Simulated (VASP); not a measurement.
Data:

```
Mg2Sn
1.0
    0.00000     3.37143     3.37143
    3.37143     0.00000     3.37143
    3.37143     3.37143     0.00000
Mg Sn
2 1
Cartesian
  1.68571   1.68571   1.68571
  5.05714   5.05714   5.05714
  6.74285   3.37143   3.37143
```

Level of theory: PBEsol GGA, VASP's PBE PAW potentials (set 64) (plane waves; VASP). Numerical set-up: 480 eV cut-off, 8×8×8 Γ-centred mesh, first-order Methfessel-Paxton smearing of 0.10 eV, potentials Mg Sn_d.

Each relaxation starts from this cell; other phases were not tried.

Q: The cell is relaxed at 15 GPa. What happens?

A: The volume per atom goes from 25.55 to 20.54 Å³ (-19.6 %), and the conventional cubic cell becomes a = b = c = 6.2694 Å, α = β = γ = 90.00°, space group Fm-3m.

Q: The cell is relaxed at 20 GPa. What happens?

A: The volume per atom goes from 25.55 to 19.63 Å³ (-23.2 %), and the conventional cubic cell becomes a = b = c = 6.176 Å, α = β = γ = 90.00°, space group Fm-3m.

Failed runs are left out, and for metals the shear rows, which the mesh's noise covers.

The compound is Mg2Sn in the antifluorite structure.
